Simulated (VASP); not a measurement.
Input for VASP

File POSCAR:
```
MgS
1
    0.0000000000     2.6520000000     2.6520000000
    2.6520000000     0.0000000000     2.6520000000
    2.6520000000     2.6520000000     0.0000000000
Mg S
1 1
Direct
  0.0000000000   0.0000000000   0.0000000000
  0.5000000000   0.5000000000   0.5000000000
```

### KPOINTS
```
Automatic mesh
0
Monkhorst-Pack
7 6 3
0 0 0
```

### INCAR
```
SYSTEM = MgS
PREC = Accurate
ENCUT = 400
EDIFF = 1E-6
NELM = 100
ALGO = Normal
LREAL = .FALSE.
LASPH = .TRUE.
ISMEAR = 0
SIGMA = 0.05
GGA = PE
LWAVE = .FALSE.
LCHARG = .FALSE.
ISIF = 2
```

POTCAR, in this order: Mg S (PBE.64 set). Program: vasp_std.

Output

File standard output:
```
 POSCAR found type information on POSCAR MgS
 POSCAR found :  2 types and       2 ions
 Reading from existing POTCAR
 Reading from existing POTCAR
 LDA part: xc-table for (Slater+PW92), standard interpolation

 -----------------------------------------------------------------------------
|                                                                             |
|           W    W    AA    RRRRR   N    N  II  N    N   GGGG   !!!           |
|           W    W   A  A   R    R  NN   N  II  NN   N  G    G  !!!           |
|           W    W  A    A  R    R  N N  N  II  N N  N  G       !!!           |
|           W WW W  AAAAAA  RRRRR   N  N N  II  N  N N  G  GGG   !            |
|           WW  WW  A    A  R   R   N   NN  II  N   NN  G    G                |
|           W    W  A    A  R    R  N    N  II  N    N   GGGG   !!!           |
|                                                                             |
|     Your reciprocal lattice and k-lattice belong to different lattice       |
|     classes:                                                                |
|                                                                             |
|        The reciprocal lattice is body-centered cubic,                       |
|        whereas your k-lattice is triclinic.                                 |
|                                                                             |
|     Results are often still useful ...                                      |
|                                                                             |
 -----------------------------------------------------------------------------

 POSCAR, INCAR and KPOINTS ok, starting setup
 WAVECAR not read
 entering main loop
       N       E                     dE             d eps       ncg     rms          rms(c)
DAV:   1     0.178405423839E+02    0.17841E+02   -0.31103E+03  1072   0.638E+02
DAV:   2    -0.811249058498E+01   -0.25953E+02   -0.24280E+02  1400   0.957E+01
DAV:   3    -0.889025949638E+01   -0.77777E+00   -0.77777E+00  1232   0.225E+01
DAV:   4    -0.889353602189E+01   -0.32765E-02   -0.32765E-02  1584   0.164E+00
DAV:   5    -0.889353985691E+01   -0.38350E-05   -0.38350E-05  1288   0.439E-02    0.416E+00
DAV:   6    -0.849581499393E+01    0.39772E+00   -0.10583E+00  1072   0.499E+00    0.327E+00
DAV:   7    -0.845292417189E+01    0.42891E-01   -0.24559E-01  1304   0.260E+00    0.223E+00
DAV:   8    -0.845266104079E+01    0.26313E-03   -0.15111E-02  1168   0.103E+00    0.882E-01
DAV:   9    -0.845243643117E+01    0.22461E-03   -0.63864E-04  1264   0.194E-01    0.303E-01
DAV:  10    -0.845247701624E+01   -0.40585E-04   -0.17560E-04  1424   0.845E-02    0.130E-02
DAV:  11    -0.845247547303E+01    0.15432E-05   -0.19475E-05  1176   0.231E-02    0.150E-02
DAV:  12    -0.845247538850E+01    0.84527E-07   -0.43829E-07   640   0.549E-03
   1 F= -.84524754E+01 E0= -.84524754E+01  d E =-.789521E-13
```

File OUTCAR:
```
------------------------ aborting loop because EDIFF is reached ----------------------------------------
  FORCE on cell =-STRESS in cart. coord.  units (eV):
  Direction    XX          YY          ZZ          XY          YZ          ZX
  --------------------------------------------------------------------------------------
  Total       -0.6774777     -0.6774777     -0.6774777     -0.0000000     -0.0000000      0.0000000
  in kB      -29.0974569    -29.0974569    -29.0974569     -0.0000000     -0.0000000      0.0000000
  external PRESSURE =     -29.0974569 kB  Pullay stress =       0.0000000 kB
  volume of cell :       37.30
      direct lattice vectors                 reciprocal lattice vectors
     0.000000000  2.652000000  2.652000000    -0.188536953  0.188536953  0.188536953
     2.652000000  0.000000000  2.652000000     0.188536953 -0.188536953  0.188536953
     2.652000000  2.652000000  0.000000000     0.188536953  0.188536953 -0.188536953
 POSITION                                       TOTAL-FORCE (eV/Angst)
 -----------------------------------------------------------------------------------
      0.00000      0.00000      0.00000         0.000000      0.000000      0.000000
      2.65200      2.65200      2.65200        -0.000000     -0.000000     -0.000000
 -----------------------------------------------------------------------------------
    total drift:                               -0.000000     -0.000000      0.000000
  FREE ENERGIE OF THE ION-ELECTRON SYSTEM (eV)
  ---------------------------------------------------
  free  energy   TOTEN  =        -8.4524753885 eV

  energy  without entropy=       -8.4524753885  energy(sigma->0) =       -8.45247539
```
(Selected blocks of OUTCAR.)

Task: Read the log: what went wrong, and how is it fixed?

Result: The cause: the mesh has unequal divisions along equivalent axes and breaks the lattice's symmetry. The run ends without an error. Against the sound run, the energy per atom (σ→0) goes up by 0.016 eV/atom; the pressure rises by 0.21 GPa; the band gap rises by 0.07 eV. To mend it, correct KPOINTS.
**KPOINTS**
```
Automatic mesh
0
Gamma
7 7 7
0 0 0
```
The mended run (PBE GGA, plane waves, VASP's PBE PAW potentials (set 64)) converges, and its OSZICAR ends with
```
   1 F= -.84853961E+01 E0= -.84853961E+01  d E =-.424326E-15
```

The compound is MgS in the rock salt structure. The cell was not relaxed at this level.
